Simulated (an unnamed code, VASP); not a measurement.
**Hf3Ti8N6O6 (t-HfO2(111) on TiN(111), periodic, layer 4.7 A thick, Ti-terminated electrode) in two plane-wave programs**

Aim: how closely do two programs agree when they are given the same cell, functional and k mesh? Of the first pair: The structure shown is the start of the unnamed-code relaxation below; VASP solves that cell, so the two are compared at the walk's first step.

Main program and level: unnamed code; plane waves, with VASP 6.6.1 beside it; PBE.

### Step 1. Starting point

The cell holds 92 atoms: 32 Ti, 24 N, 24 O and 12 Hf. Its edges and angles: a = 6.010 Å, b = 10.410 Å, c = 15.874 Å, α = 90.0°, β = 90.0°, γ = 90.0°. It derives from TiN. As first built, before any earlier steps moved the atoms or strained the cell (in the runner's words): t-HfO2(111) slab, 2 repeats (4.7 A between outer planes), strained in the plane by up to 5.3 % to a cell of 63 A^2 of TiN(111) (4 repeats), Ti-terminated electrode; periodic, two interfaces; starting gap 1.9 A. Of 4 lateral registries the lowest after a short relaxation was kept. Relaxed with the MACE-MP-0b2 potential, the cell's length along the normal too. Lattice constants are starting values near those of PBE. The structure's axis is c.

### Step 2. The unnamed code: relaxation, PBE

The unnamed code runs on its default PAW (the set named soft_2) files.

The two programs are compared at the cell with which this relaxation starts, whose forces are those of its first step.

Input file input.yaml:

```yaml
crystal:
  lattice:
    - [6.01041, 0.0, 0.0]
    - [0.0, 10.41033, 0.0]
    - [0.0, 0.0, 15.87363]
  atoms:
    - { symbol: Ti, position: [0.26773, 0.41466, 0.01347] }
    - { symbol: "N", position: [0.24421, 0.5831, 0.07697] }
    - { symbol: Ti, position: [0.99345, 0.49756, 0.15408] }
    - { symbol: "N", position: [0.2441, 0.41439, 0.23154] }
    - { symbol: Ti, position: [0.24288, 0.58232, 0.30975] }
    - { symbol: "N", position: [0.99809, 0.49762, 0.39037] }
    - { symbol: Ti, position: [0.26187, 0.41432, 0.45642] }
    - { symbol: Ti, position: [0.48319, 0.67623, 0.00669] }
    - { symbol: "N", position: [0.49232, 0.83567, 0.07405] }
    - { symbol: Ti, position: [0.24298, 0.74928, 0.15353] }
    - { symbol: "N", position: [0.49539, 0.66527, 0.23219] }
    - { symbol: Ti, position: [0.4964, 0.83153, 0.31136] }
    - { symbol: "N", position: [0.24742, 0.74841, 0.38853] }
    - { symbol: Ti, position: [0.49769, 0.66436, 0.45685] }
    - { symbol: Ti, position: [0.2314, 0.91428, 0.00214] }
    - { symbol: "N", position: [0.23894, 0.08075, 0.07269] }
    - { symbol: Ti, position: [0.99495, 0.99908, 0.15308] }
    - { symbol: "N", position: [0.24531, 0.91525, 0.23169] }
    - { symbol: Ti, position: [0.24195, 0.08115, 0.31033] }
    - { symbol: "N", position: [0.98821, 0.99846, 0.38746] }
    - { symbol: Ti, position: [0.22531, 0.91484, 0.45523] }
    - { symbol: Ti, position: [0.48734, 0.15675, 0.00529] }
    - { symbol: "N", position: [0.50351, 0.32703, 0.07668] }
    - { symbol: Ti, position: [0.24399, 0.24658, 0.15367] }
    - { symbol: "N", position: [0.49351, 0.16357, 0.23171] }
    - { symbol: Ti, position: [0.49391, 0.3288, 0.30936] }
    - { symbol: "N", position: [0.24399, 0.2471, 0.38848] }
    - { symbol: Ti, position: [0.4882, 0.1567, 0.45869] }
    - { symbol: Ti, position: [0.74076, 0.41778, 0.0032] }
    - { symbol: "N", position: [0.73723, 0.58136, 0.07495] }
    - { symbol: Ti, position: [0.49523, 0.49879, 0.15495] }
    - { symbol: "N", position: [0.74469, 0.41448, 0.23197] }
    - { symbol: Ti, position: [0.74758, 0.58223, 0.31036] }
    - { symbol: "N", position: [0.49498, 0.49855, 0.38353] }
    - { symbol: Ti, position: [0.7384, 0.41308, 0.45382] }
    - { symbol: Ti, position: [0.99141, 0.65557, 0.00737] }
    - { symbol: "N", position: [0.99743, 0.82942, 0.07533] }
    - { symbol: Ti, position: [0.74459, 0.7488, 0.15371] }
    - { symbol: "N", position: [0.99406, 0.66544, 0.23192] }
    - { symbol: Ti, position: [0.99445, 0.83117, 0.309] }
    - { symbol: "N", position: [0.7486, 0.7491, 0.39032] }
    - { symbol: Ti, position: [0.00164, 0.66579, 0.45856] }
    - { symbol: Ti, position: [0.76108, 0.91427, 0.00721] }
    - { symbol: "N", position: [0.74543, 0.08205, 0.07301] }
    - { symbol: Ti, position: [0.49329, 0.99792, 0.15203] }
    - { symbol: "N", position: [0.74343, 0.91504, 0.23127] }
    - { symbol: Ti, position: [0.74326, 0.08046, 0.31037] }
    - { symbol: "N", position: [0.49441, 0.99426, 0.39057] }
    - { symbol: Ti, position: [0.7573, 0.91435, 0.46133] }
    - { symbol: Ti, position: [0.98959, 0.17608, 0.00651] }
    - { symbol: "N", position: [0.99321, 0.33492, 0.07626] }
    - { symbol: Ti, position: [0.74509, 0.24729, 0.15375] }
    - { symbol: "N", position: [0.99433, 0.16429, 0.23225] }
    - { symbol: Ti, position: [0.99711, 0.33203, 0.31048] }
    - { symbol: "N", position: [0.7415, 0.24571, 0.38871] }
    - { symbol: Ti, position: [0.99009, 0.16926, 0.45794] }
    - { symbol: O, position: [0.45528, 0.0739, 0.57647] }
    - { symbol: O, position: [0.9349, 0.2624, 0.57199] }
    - { symbol: Hf, position: [0.76879, 0.10737, 0.63821] }
    - { symbol: Hf, position: [0.26341, 0.2314, 0.63645] }
    - { symbol: O, position: [0.10367, 0.06035, 0.6722] }
    - { symbol: O, position: [0.59602, 0.27596, 0.67415] }
    - { symbol: O, position: [0.79212, 0.09047, 0.77813] }
    - { symbol: O, position: [0.26817, 0.26378, 0.77772] }
    - { symbol: Hf, position: [0.13169, 0.09126, 0.8143] }
    - { symbol: Hf, position: [0.61842, 0.25616, 0.81256] }
    - { symbol: O, position: [0.4548, 0.10031, 0.88172] }
    - { symbol: O, position: [0.93315, 0.24201, 0.88814] }
    - { symbol: O, position: [0.54536, 0.48315, 0.54742] }
    - { symbol: O, position: [0.95189, 0.59281, 0.57912] }
    - { symbol: Hf, position: [0.82228, 0.4303, 0.64465] }
    - { symbol: Hf, position: [0.31015, 0.58896, 0.61749] }
    - { symbol: O, position: [0.17327, 0.42138, 0.65517] }
    - { symbol: O, position: [0.61156, 0.58933, 0.69055] }
    - { symbol: O, position: [0.81873, 0.4181, 0.77783] }
    - { symbol: O, position: [0.2704, 0.58095, 0.81646] }
    - { symbol: Hf, position: [0.11948, 0.41101, 0.85077] }
    - { symbol: Hf, position: [0.61921, 0.58113, 0.82378] }
    - { symbol: O, position: [0.48923, 0.39769, 0.89909] }
    - { symbol: O, position: [0.8761, 0.54013, 0.91018] }
    - { symbol: O, position: [0.50979, 0.76151, 0.57227] }
    - { symbol: O, position: [0.00742, 0.8437, 0.54778] }
    - { symbol: Hf, position: [0.82091, 0.74647, 0.65059] }
    - { symbol: Hf, position: [0.33597, 0.90857, 0.64439] }
    - { symbol: O, position: [0.16655, 0.74428, 0.68731] }
    - { symbol: O, position: [0.67704, 0.92081, 0.67938] }
    - { symbol: O, position: [0.82521, 0.74579, 0.79158] }
    - { symbol: O, position: [0.32436, 0.92893, 0.78055] }
    - { symbol: Hf, position: [0.16071, 0.76771, 0.82652] }
    - { symbol: Hf, position: [0.65386, 0.92136, 0.8242] }
    - { symbol: O, position: [0.4878, 0.76759, 0.89069] }
    - { symbol: O, position: [0.98937, 0.93164, 0.89474] }
kpoints:
  mp_grid: { grid: [3, 2, 1] }
hamiltonian:
  xc: pbe
scf:
  occupations: { method: fermi_dirac, width: 0.1 }
output:
  forces: true
relax:
  f_tol: 0.04
  max_steps: 150
  cell: { fix: [a, b, alpha, beta, gamma] }
```

The run is started by

```bash
> dft run input.yaml --threads 5 --pin off --max-ram 81920MiB --backend cuda --events-out ev --progress --plain --runs-dir out
```

Numbers of over 12 decimals in the logs are rounded to 6 here.

Output:

```text
Engine: dft, x86_64-unknown-linux-gnu
Pseudopotentials: kind: paw
Pseudopotential: Ti, paw, valence charge 12, recommended cutoff 420 eV (normal), Ti.paw
Pseudopotential: N, paw, valence charge 5, recommended cutoff 420 eV (normal), N.paw
Pseudopotential: O, paw, valence charge 6, recommended cutoff 420 eV (normal), O.paw
Pseudopotential: Hf, paw, valence charge 26, recommended cutoff 420 eV (normal), Hf.paw
Functional definition: PBE
  parameter kappa = 0.804
  parameter beta = 0.066725
  exchange = pbe_x(kappa = kappa, mu = beta*pi^2/3)
  correlation = pbe_c(beta = beta)
device memory: the entry about to start is reckoned to put 18.4 GiB on a device that reports 78.6 GiB free
GPU FFT provider: cuFFT
GPU libraries: cuBLAS 13.8.2, cuFFT 12.4.0, cuSOLVER 12.3.4
Crystal: 92 atoms, lattice volume = 993.219 Å³
Basis set: ecut = 420 eV, 19347 PW (Γ), exchange–correlation on 90×144×216 points (8 copies of the dense FFT grid, shifted against one another)
Bands: 576, of which v1, the nominal top of the filled ones, is band 480 counted from 1 (479 counted from 0)
Symmetry: 1 space group operations
Space group: P1 (ITA 1), of the structure as read, at distance tolerance 1.0e-4 Å
k-points: 4 of 6 (time reversal used)
Non-local potential: Ti, projectors of the file, l = 0: 3, l = 1: 2, l = 2: 3, l = 3: 1
Non-local potential: N, projectors of the file, l = 0: 2, l = 1: 2, l = 2: 1
Non-local potential: O, projectors of the file, l = 0: 2, l = 1: 2, l = 2: 1
Non-local potential: Hf, projectors of the file, l = 0: 3, l = 1: 2, l = 2: 2, l = 3: 3
PAW form: soft (Blöchl's): semilocal exchange-correlation on the pseudo side does not see the compensation charge
PAW one-centre angular grid: Ti, 590 points (default); XC on 64 Gauss nodes
PAW one-centre angular grid: N, 110 points (default); XC on 64 Gauss nodes
PAW one-centre angular grid: O, 110 points (default); XC on 64 Gauss nodes
PAW one-centre angular grid: Hf, 590 points (default); XC on 64 Gauss nodes
Initial density: superposition of atomic densities (neutral atoms: chi_scale 0, normalization atom), corrected by the library's trained network
Initial wavefunctions: pseudopotential atomic-orbital guess
GPU buffer pool allocated for 349920 grid points (all kernels)
GPU transforms: local potential and band sums: pruned to the plane-wave sphere, on 45×72×108
Functional: x = pbe(κ = 0.804, μ = 0.219515), c = pbe(β = 0.066725)
SCF iter   1: F=—  HF=-291614.583525 eV  |F-HF|=—  |Δ(HF+E_count)|=         —  Δρ=1.15e-2  dr2=1.53e1  ethr=1.77e-3  ⟨swp⟩=4.0  Hψ=7477  notcnv=0
preconditioner: auto → Kerker (q_TF=auto, 2.713 Å⁻¹)  [metal: Δε(μ)=0.027 eV  Ē_g=18.377 eV  σ=0.100 eV  W_gap=0.07  n_scr=352 (ndim 8)  ℏωp=34.8 eV  f_vac=0.003  D(μ)=41.45/eV (n_scr^D=360)]
SCF iter   2: F=—  HF=-291614.274454 eV  |F-HF|=—  |Δ(HF+E_count)|=   3.09e-1  Δρ=6.27e-3  dr2=7.09e0  ethr=1.60e-3  ⟨swp⟩=1.0  Hψ=2652  notcnv=0
SCF iter   3: F=—  HF=-291614.077646 eV  |F-HF|=—  |Δ(HF+E_count)|=   1.97e-1  Δρ=1.75e-3  dr2=3.32e-1  ethr=7.39e-4  ⟨swp⟩=2.0  Hψ=2321  notcnv=0
SCF iter   4: F=—  HF=-291614.056242 eV  |F-HF|=—  |Δ(HF+E_count)|=   2.14e-2  Δρ=1.28e-3  dr2=5.69e-2  ethr=3.46e-5  ⟨swp⟩=2.2  Hψ=3841  notcnv=0
SCF iter   5: F=—  HF=-291614.048103 eV  |F-HF|=—  |Δ(HF+E_count)|=   8.14e-3  Δρ=5.32e-4  dr2=1.58e-2  ethr=5.93e-6  ⟨swp⟩=2.0  Hψ=4457  notcnv=0
SCF iter   6: F=—  HF=-291614.046807 eV  |F-HF|=—  |Δ(HF+E_count)|=   1.30e-3  Δρ=2.22e-4  dr2=1.82e-3  ethr=1.65e-6  ⟨swp⟩=2.0  Hψ=2823  notcnv=0
SCF iter   7: F=—  HF=-291614.044795 eV  |F-HF|=—  |Δ(HF+E_count)|=   2.01e-3  Δρ=1.02e-4  dr2=4.33e-4  ethr=1.89e-7  ⟨swp⟩=2.0  Hψ=4313  notcnv=0
SCF iter   8: F=—  HF=-291614.043800 eV  |F-HF|=—  |Δ(HF+E_count)|=   9.95e-4  Δρ=4.95e-5  dr2=7.52e-5  ethr=4.51e-8  ⟨swp⟩=2.0  Hψ=4215  notcnv=0
SCF iter   9: F=—  HF=-291614.049822 eV  |F-HF|=—  |Δ(HF+E_count)|=   6.02e-3  Δρ=2.86e-5  dr2=3.10e-5  ethr=7.84e-9  ⟨swp⟩=3.0  Hψ=4237  notcnv=0
SCF iter  10: F=—  HF=-291614.049815 eV  |F-HF|=—  |Δ(HF+E_count)|=   7.48e-6  Δρ=1.61e-5  dr2=1.04e-5  ethr=3.23e-9  ⟨swp⟩=2.2  Hψ=4217  notcnv=0
SCF iter  11: F=—  HF=-291614.049814 eV  |F-HF|=—  |Δ(HF+E_count)|=   1.23e-6  Δρ=6.82e-6  dr2=2.16e-6  ethr=1.08e-9  ⟨swp⟩=2.0  Hψ=4229  notcnv=0
SCF iter  12: F=—  HF=-291614.049814 eV  |F-HF|=—  |Δ(HF+E_count)|=  9.31e-10  Δρ=3.96e-6  dr2=5.53e-7  ethr=2.26e-10  ⟨swp⟩=2.0  Hψ=4222  notcnv=0
SCF iter  13: F=—  HF=-291614.049814 eV  |F-HF|=—  |Δ(HF+E_count)|=   1.55e-8  Δρ=2.19e-6  dr2=1.23e-7  ethr=5.76e-11  ⟨swp⟩=2.0  Hψ=4253  notcnv=0
SCF iter  14: F=-291614.049814 eV  HF=-291614.049814 eV  |F-HF|=2.56e-8  |Δ(HF+E_count)|=   4.41e-8  Δρ=1.05e-6  dr2=2.96e-8  ethr=1.04e-11  ⟨swp⟩=5.0  Hψ=6842  notcnv=0
SCF 1 converged in 14 iterations: F = -291614.049814 eV  dr2 = 2.96e-8
[...]
--- Relaxed structure (39 steps of the walk, 33 accepted, 2 SCFs on fresh bases) ---
  F+E_penalty+E_count = -291618.63013760 eV   max|allowed force component| = 1.806e-2 eV/Å   (the final SCF, on the basis selected at the relaxed cell)
  cell:  # Å, volume = 1013.1861 Å³
    - [6.01041, 0, 0]
    - [0, 10.41033, 0]
    - [0, 0, 16.192751]
  atoms:
    - { symbol: Ti, position: [0.280098, 0.428088, 0.010254] }
    - { symbol: N, position: [0.271006, 0.594549, 0.080212] }
    - { symbol: Ti, position: [1.016004, 0.510758, 0.155680] }
    - { symbol: N, position: [0.267144, 0.428119, 0.231632] }
    - { symbol: Ti, position: [0.264930, 0.595062, 0.309261] }
    - { symbol: N, position: [1.017577, 0.510805, 0.387703] }
    - { symbol: Ti, position: [0.274960, 0.417519, 0.454429] }
    - { symbol: Ti, position: [0.500150, 0.687685, 0.0022054] }
    - { symbol: N, position: [0.513986, 0.843647, 0.080047] }
    - { symbol: Ti, position: [0.266573, 0.761719, 0.154964] }
    - { symbol: N, position: [0.515834, 0.676863, 0.232498] }
    - { symbol: Ti, position: [0.520678, 0.843158, 0.309001] }
    - { symbol: N, position: [0.261014, 0.763498, 0.383090] }
    - { symbol: Ti, position: [0.495501, 0.685767, 0.456178] }
    - { symbol: Ti, position: [0.254476, 0.926622, 0.010134] }
    - { symbol: N, position: [0.267091, 0.094510, 0.076865] }
    - { symbol: Ti, position: [1.016265, 1.011882, 0.154248] }
    - { symbol: N, position: [0.265664, 0.927395, 0.231471] }
    - { symbol: Ti, position: [0.265200, 0.096779, 0.306161] }
    - { symbol: N, position: [1.012889, 1.011430, 0.383834] }
    - { symbol: Ti, position: [0.275684, 0.938066, 0.446053] }
    - { symbol: Ti, position: [0.520628, 0.175279, 0.00534143] }
    - { symbol: N, position: [0.525478, 0.341881, 0.075887] }
    - { symbol: Ti, position: [0.267166, 0.260659, 0.152541] }
    - { symbol: N, position: [0.517430, 0.178638, 0.229974] }
    - { symbol: Ti, position: [0.516690, 0.345823, 0.308159] }
    - { symbol: N, position: [0.268470, 0.259552, 0.380317] }
    - { symbol: Ti, position: [0.512177, 0.169998, 0.454345] }
    - { symbol: Ti, position: [0.785072, 0.429860, 0.00780716] }
    - { symbol: N, position: [0.754136, 0.594923, 0.077951] }
    - { symbol: Ti, position: [0.518017, 0.511805, 0.153834] }
    - { symbol: N, position: [0.766303, 0.428809, 0.232254] }
    - { symbol: Ti, position: [0.764499, 0.597899, 0.312618] }
    - { symbol: N, position: [0.512402, 0.516568, 0.386793] }
    - { symbol: Ti, position: [0.760948, 0.421761, 0.453556] }
    - { symbol: Ti, position: [1.012663, 0.667968, 0.014461] }
    - { symbol: N, position: [1.016179, 0.840899, 0.080187] }
    - { symbol: Ti, position: [0.763762, 0.759141, 0.154647] }
    - { symbol: N, position: [1.014038, 0.677472, 0.233069] }
    - { symbol: Ti, position: [1.011028, 0.843198, 0.310808] }
    - { symbol: N, position: [0.764568, 0.763068, 0.391412] }
    - { symbol: Ti, position: [0.017653, 0.672602, 0.458096] }
    - { symbol: Ti, position: [0.774058, 0.926271, 0.013033] }
    - { symbol: N, position: [0.763430, 0.094740, 0.078006] }
    - { symbol: Ti, position: [0.516069, 1.011597, 0.152634] }
    - { symbol: N, position: [0.766096, 0.927943, 0.231548] }
    - { symbol: Ti, position: [0.769159, 0.096455, 0.307957] }
    - { symbol: N, position: [0.525635, 1.012760, 0.379273] }
    - { symbol: Ti, position: [0.771698, 0.932969, 0.458732] }
    - { symbol: Ti, position: [1.010724, 0.179878, 0.00909566] }
    - { symbol: N, position: [1.021683, 0.346708, 0.080776] }
    - { symbol: Ti, position: [0.766885, 0.260226, 0.152826] }
    - { symbol: N, position: [1.017525, 0.179375, 0.230140] }
    - { symbol: Ti, position: [1.016128, 0.345679, 0.307641] }
    - { symbol: N, position: [0.760842, 0.261168, 0.383448] }
    - { symbol: Ti, position: [1.017201, 0.183041, 0.451252] }
    - { symbol: O, position: [0.509102, 0.016385, 0.544379] }
    - { symbol: O, position: [1.005374, 0.340171, 0.530683] }
    - { symbol: Hf, position: [0.771934, 0.060250, 0.636426] }
    - { symbol: Hf, position: [0.205214, 0.225148, 0.619757] }
    - { symbol: O, position: [0.133354, 0.042649, 0.676322] }
    - { symbol: O, position: [0.550661, 0.219581, 0.674503] }
    - { symbol: O, position: [0.783280, 0.066153, 0.780394] }
    - { symbol: O, position: [0.216209, 0.235168, 0.784020] }
    - { symbol: Hf, position: [0.108814, 0.059277, 0.818637] }
    - { symbol: Hf, position: [0.566118, 0.225561, 0.809950] }
    - { symbol: O, position: [0.443713, 0.074239, 0.879877] }
    - { symbol: O, position: [0.789379, 0.258887, 0.919291] }
    - { symbol: O, position: [0.523523, 0.424070, 0.552922] }
    - { symbol: O, position: [0.919975, 0.582957, 0.576151] }
    - { symbol: Hf, position: [0.790375, 0.385073, 0.638791] }
    - { symbol: Hf, position: [0.280393, 0.566572, 0.615294] }
    - { symbol: O, position: [0.140970, 0.405922, 0.666467] }
    - { symbol: O, position: [0.590125, 0.564305, 0.698756] }
    - { symbol: O, position: [0.778078, 0.378423, 0.773997] }
    - { symbol: O, position: [0.212491, 0.543246, 0.799391] }
    - { symbol: Hf, position: [0.066456, 0.385727, 0.855702] }
    - { symbol: Hf, position: [0.562752, 0.534748, 0.825374] }
    - { symbol: O, position: [0.424392, 0.377202, 0.884972] }
    - { symbol: O, position: [0.846387, 0.551619, 0.900488] }
    - { symbol: O, position: [0.513886, 0.719228, 0.578092] }
    - { symbol: O, position: [-0.104138, 0.880493, 0.582244] }
    - { symbol: Hf, position: [0.789175, 0.730625, 0.656486] }
    - { symbol: Hf, position: [0.280128, 0.882100, 0.615453] }
    - { symbol: O, position: [0.148299, 0.725697, 0.673448] }
    - { symbol: O, position: [0.566748, 0.899353, 0.693191] }
    - { symbol: O, position: [0.829004, 0.763772, 0.784542] }
    - { symbol: O, position: [0.244480, 0.883167, 0.808788] }
    - { symbol: Hf, position: [0.114326, 0.711054, 0.849492] }
    - { symbol: Hf, position: [0.582773, 0.889810, 0.832108] }
    - { symbol: O, position: [0.477194, 0.709712, 0.870903] }
    - { symbol: O, position: [1.005370, 1.014342, 0.933899] }
```

It took 3.1 min on 1 × NVIDIA H100 80GB HBM3 with 5 threads of AMD EPYC 7R13 (Zen 3), shared host; peak memory 1.5 GiB.

(Continued in part 2 of 2.)

[Lines on the potential files, build, host, timing and source positions are cut from VASP's logs without a mark.]

[Logs are printed without paths, hosts, clocks, repeated set-up lines and the standing remarks that a program may print on its own settings, such as how far it seeks lower states.]

[Hosts, paths, dates, database ids (printed as entryN), source tags and the programs' standing remarks are cut or masked in the printed files.]

[VASP runs that did not converge can be left out without a line of their own.]
